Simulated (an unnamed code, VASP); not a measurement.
# Al2Pd (Al-Pd-Al stack, (100) layers) in two plane-wave programs, part 2 of 2

Wanted: the spread between two codes on one cell, functional and k mesh. Of the first pair: The structure shown is the end of the unnamed-code relaxation below.

VASP 6.6.1 and the unnamed code.

So far: Starting point; the unnamed code: relaxation, PBEsol; VASP: single point, PBEsol, relaxed cell, pair 1.

### Step 3. VASP: single point, PBEsol, relaxed cell, pair 1 (continued)

Level of this step: VASP Kohn-Sham DFT of a periodic cell, PBEsol, VASP PAW PBE potentials, recommended; plane waves and PAW (Al, Pd) (VASP).

Numbers of over 12 decimals in the logs are rounded to 6 here.

OUTCAR, selected parts (step 3):

```text
 ion  position               nearest neighbor table
   1  0.000  0.000  0.184-   3 2.62   3 2.62   3 2.62   3 2.62   2 3.29
   2  0.000  0.000  0.288-   3 2.62   3 2.62   3 2.62   3 2.62   1 3.29
   3  0.500  0.500  0.236-   1 2.62   2 2.62   1 2.62   2 2.62   1 2.62   2 2.62   1 2.62   2 2.62

----------------------------------------------------------------------------------------

  volume of cell :     263.0806

  direct lattice vectors                    reciprocal lattice vectors
     2.886279337  0.000000000  0.000000000     0.346466812  0.000000000  0.000000000
     0.000000000  2.886279337  0.000000000     0.000000000  0.346466812  0.000000000
     0.000000000  0.000000000 31.579999985     0.000000000  0.000000000  0.031665611

 Following reciprocal coordinates:
            Coordinates               Weight
  0.000000  0.000000  0.000000      1.000000
  0.111111  0.000000  0.000000      4.000000
  0.222222  0.000000  0.000000      4.000000
  0.333333  0.000000  0.000000      4.000000
  0.444444  0.000000  0.000000      4.000000
  0.111111  0.111111  0.000000      4.000000
  0.222222  0.111111  0.000000      8.000000
  0.333333  0.111111  0.000000      8.000000
  0.444444  0.111111  0.000000      8.000000
  0.222222  0.222222  0.000000      4.000000
  0.333333  0.222222  0.000000      8.000000
  0.444444  0.222222  0.000000      8.000000
  0.333333  0.333333  0.000000      4.000000
  0.444444  0.333333  0.000000      8.000000
  0.444444  0.444444  0.000000      4.000000
   k-points           NKPTS =     15   k-points in BZ     NKDIM =     15   number of bands    NBANDS=     15
   number of dos      NEDOS =    301   number of ions     NIONS =      3
   total plane-waves  NPLWV = 138240
   dimension x,y,z NGX =    24 NGY =   24 NGZ =  240
   dimension x,y,z NGXF=    48 NGYF=   48 NGZF=  480
[...]
3      -7.0256      2.00000
      4      -6.6306      2.00000
      5      -5.5771      2.00000
      6      -5.0626      2.00000
      7      -4.8600      2.00000
      8      -3.1593      2.00000
      9      -0.9888     -0.00000
     10       0.5485     -0.00000
     11       2.2193      0.00000
     12       2.6801      0.00000
     13       3.1956      0.00000
     14       3.3796      0.00000
     15       3.8310      0.00000

 k-point     4 :       0.3333    0.0000    0.0000
  band No.  band energies     occupation
      1      -9.6395      2.00000
      2      -8.5291      2.00000
      3      -6.8232      2.00000
      4      -6.1894      2.00000
      5      -5.4521      2.00000
      6      -5.2559      2.00000
      7      -4.9729      2.00000
      8      -2.5973      2.00001
      9      -1.4773     -0.01027
     10      -1.0974     -0.00000
     11       1.3990     -0.00000
     12       3.2378      0.00000
     13       3.9622      0.00000
     14       4.3069      0.00000
     15       4.4935      0.00000

 k-point     5 :       0.4444    0.0000    0.0000
  band No.  band energies     occupation
      1      -8.4066      2.00000
      2      -8.3381      2.00000
      3      -7.0559      2.00000
      4      -6.2101      2.00000
      5      -5.4933      2.00000
      6      -4.9131      2.00000
      7      -4.8579      2.00000
      8      -2.4590      2.00061
      9      -2.3824      2.00365
     10      -1.8393      0.48776
     11       1.6917     -0.00000
     12       2.5737      0.00000
     13       4.4414      0.00000
     14       4.9682      0.00000
     15       5.8684      0.00000

 k-point     6 :       0.1111    0.1111    0.0000
  band No.  band energies     occupation
      1     -11.1918      2.00000
      2      -9.0108      2.00000
      3      -7.1205      2.00000
      4      -6.9606      2.00000
      5      -5.4355      2.00000
      6      -5.1686      2.00000
      7      -4.6513      2.00000
      8      -3.3706      2.00000
      9      -1.3471     -0.00060
     10       2.2882      0.00000
     11       2.7042      0.00000
     12       2.9381      0.00000
     13       2.9524      0.00000
     14       3.9025      0.00000
     15       4.0472      0.00000

------------------------ aborting loop because EDIFF is reached ----------------------------------------

 vacuum level on the upper side and lower side of the slab       (xc-potential included)        -0.119        -0.116

  FORCE on cell =-STRESS in cart. coord.  units (eV):
  Direction    XX          YY          ZZ          XY          YZ          ZX
  --------------------------------------------------------------------------------------
  augment    71.52056    71.52056    71.47398     0.00000    -0.00000     0.00000
  -------------------------------------------------------------------------------------
  Total        0.0334957      0.0334957      0.0180842      0.0000000      0.0000000      0.0000000
  in kB        0.2039911      0.2039911      0.1101339      0.0000000      0.0000000      0.0000000
  external PRESSURE =       0.1727054 kB  Pullay stress =       0.0000000 kB

 VOLUME and BASIS-vectors are now :
 -----------------------------------------------------------------------------
  energy-cutoff  :      520.00
  volume of cell :      263.08
      direct lattice vectors                 reciprocal lattice vectors
     2.886279337  0.000000000  0.000000000     0.346466812  0.000000000  0.000000000
     0.000000000  2.886279337  0.000000000     0.000000000  0.346466812  0.000000000
     0.000000000  0.000000000 31.579999985     0.000000000  0.000000000  0.031665611

 POSITION                                       TOTAL-FORCE (eV/Angst)
 -----------------------------------------------------------------------------------
      0.00000      0.00000      5.80173        -0.000000     -0.000000     -0.008433
      0.00000      0.00000      9.08827        -0.000000      0.000000      0.008433
      1.44314      1.44314      7.44500         0.000000      0.000000     -0.000000
 -----------------------------------------------------------------------------------
    total drift:                                0.000000     -0.000000      0.000042

  FREE ENERGIE OF THE ION-ELECTRON SYSTEM (eV)
  ---------------------------------------------------
  free  energy   TOTEN  =       -14.2601817168 eV

  energy  without entropy=      -14.2633835879  energy(sigma->0) =      -14.26124901

 vacuum level on the upper side and lower side of the slab         2.432         2.432

[... 9 further parts left out ...]
```

The run ends at a pressure of 0.02 GPa, with forces up to 0.0084 eV/Å.

### Step 4. Side by side

Known differences besides the potentials themselves: the unnamed code cuts the interaction across the vacuum, VASP repeats the sheet with a dipole correction (LDIPOL); the data sets hold 24 valence electrons in the unnamed code (on its PAW soft_1 files) and 16 in VASP; the cutoff is 420 eV in the unnamed code and 520 eV in VASP; the unnamed code makes its cores anew for this functional, VASP keeps those of its PBE data sets. Total energies have different zeros and are not compared.

The largest component of a force difference here is 8 meV/Å. Where the cell holds vacuum, a pressure given here is an average over it and none of the material.

### Step 5. The unnamed code: relaxation, PBEsol

The two programs are compared at the cell with which this relaxation starts, whose forces are those of its first step.

The structure compared here is the start of the unnamed-code relaxation; VASP solves that cell, so the two are compared at the walk's first step.

This is the run of step 2 again, met here at its other cell.

### Step 6. VASP: single point, PBEsol, start cell, pair 2

The same cell, functional, mesh and smearing now go to VASP, with its own data sets.

The input, INCAR:

```
SYSTEM = Al2Pd
PREC     = Accurate       ! precision mode
ENCUT    = 520            ! plane-wave cutoff, eV
EDIFF    = 1E-6           ! SCF threshold, eV
ISMEAR   = 1              ! smearing method
SIGMA    = 0.2            ! smearing width, eV
LREAL    = .FALSE.        ! projectors in reciprocal space
LASPH    = .TRUE.         ! aspherical terms in the spheres
NELM     = 80             ! most SCF steps
ALGO     = Fast           ! electronic algorithm
ISIF     = 2              ! what is computed and relaxed
LWAVE    = .FALSE.        ! write WAVECAR
LCHARG   = .FALSE.        ! write CHGCAR
LDIPOL   = .TRUE.       
IDIPOL   = 3            
DIPOL    = 0.5 0.5 0.236
GGA      = PS             ! functional
NBANDS   = 15             ! bands
```

The input, POSCAR:

```
Al2Pd
1.0
    2.7811818465      0.0000000000      0.0000000000
    0.0000000000      2.7811818465      0.0000000000
    0.0000000000      0.0000000000     31.5799999848
Al Pd
2 1
Direct
    0.0000000000      0.0000000000      0.1789762757
    0.0000000000      0.0000000000      0.2925246745
    0.5000000000      0.5000000000      0.2357504751
```

The input, KPOINTS:

```
Automatic mesh
0
G
  9 9 1
  0 0 0
```

PAW data sets: Al and Pd (PBE family, release 64).

The run is started by

```console
$ mpirun -np 1 vasp_std > vasp.out
```

What it wrote:

```text
[banner, memory and clock lines left out]
POSCAR found type information on POSCAR AlPd
[...]
[... a notice as in an earlier step ...]

 LDA part: xc-table for (Slater+PW92), standard interpolation
 POSCAR, INCAR and KPOINTS ok, starting setup
[...]
entering main loop
N       E                     dE             d eps       ncg     rms          rms(c)
DAV:   1     0.848194159113E+02    0.84819E+02   -0.50812E+03   450   0.754E+02
DAV:   2    -0.107958338140E+02   -0.95615E+02   -0.86536E+02   651   0.144E+02
DAV:   3    -0.148919764219E+02   -0.40961E+01   -0.40166E+01   569   0.351E+01
DAV:   4    -0.149670911291E+02   -0.75115E-01   -0.75072E-01   709   0.542E+00
[...]
RMM:  21    -0.142164885818E+02   -0.15081E-05   -0.80517E-08   300   0.176E-03    0.279E-04
RMM:  22    -0.142164918084E+02   -0.32266E-05   -0.10815E-07   311   0.161E-03    0.224E-04
RMM:  23    -0.142164925643E+02   -0.75590E-06   -0.33815E-08   270   0.144E-03
   1 F= -.14216493E+02 E0= -.14214609E+02  d E =-.564926E-02
```

Parts of OUTCAR (step 6):

```text
 POSITION                                       TOTAL-FORCE (eV/Angst)
 -----------------------------------------------------------------------------------
      0.00000      0.00000      5.65207         0.000000      0.000000      0.057412
      0.00000      0.00000      9.23793         0.000000     -0.000000     -0.057412
      1.39059      1.39059      7.44500        -0.000000      0.000000      0.000000
 -----------------------------------------------------------------------------------
    total drift:                                0.000000     -0.000000      0.000047

  FREE ENERGIE OF THE ION-ELECTRON SYSTEM (eV)
  ---------------------------------------------------
  free  energy   TOTEN  =       -14.2164925643 eV

  energy  without entropy=      -14.2108433009  energy(sigma->0) =      -14.21460948
```

The run ends at a pressure of 0.09 GPa, with forces up to 0.057 eV/Å.

### Step 7. Differences

What differs besides the data sets and the points named for the pairs above, as far as they apply: the data sets hold 24 valence electrons in the unnamed code (on its PAW soft_1 files) and 16 in VASP. Total energies have different zeros and are not compared.

Forces (eV/Å; atoms numbered as in POSCAR):

```tsv
atom	unnamed code x, y, z	VASP x, y, z
Al1	0.000, 0.000, 0.068	0.000, 0.000, 0.057
Al2	0.000, 0.000, -0.068	0.000, 0.000, -0.057
Pd3	0.000, 0.000, 0.000	0.000, 0.000, 0.000
```

The forces differ by 4.8 meV/Å r.m.s., which is 17.8 % of the r.m.s. force of 0.027 eV/Å (both taken over all components). Where the cell holds vacuum, a pressure given here is an average over it and none of the material.

### Step 8. Results

```
r.m.s. force difference (single point, PBEsol, relaxed cell, pair 1) : 4.0 meV/Å
r.m.s. force difference (single point, PBEsol, start cell, pair 2)   : 4.8 meV/Å
```

**Reading.** The r.m.s. force difference is 4.8 meV/Å (single point, PBEsol, start cell, pair 2), within the 12 meV/Å picked in this series as the mark of a large difference. The data sets hold unlike numbers of valence electrons (24 in the unnamed code and 16 in VASP), so part of the differences may come from the potentials. Such differences can come from data sets, numerical settings and the points named under the comparisons, not from the functional's error against experiment.

[Lines on the potential files, build, host, timing and source positions are cut from VASP's logs without a mark.]

[Logs are printed without paths, hosts, clocks, repeated set-up lines and the standing remarks that a program may print on its own settings, such as how far it seeks lower states.]

[Hosts, paths, dates, database ids (printed as entryN), source tags and the programs' standing remarks are cut or masked in the printed files.]

[VASP runs that did not converge can be left out without a line of their own.]
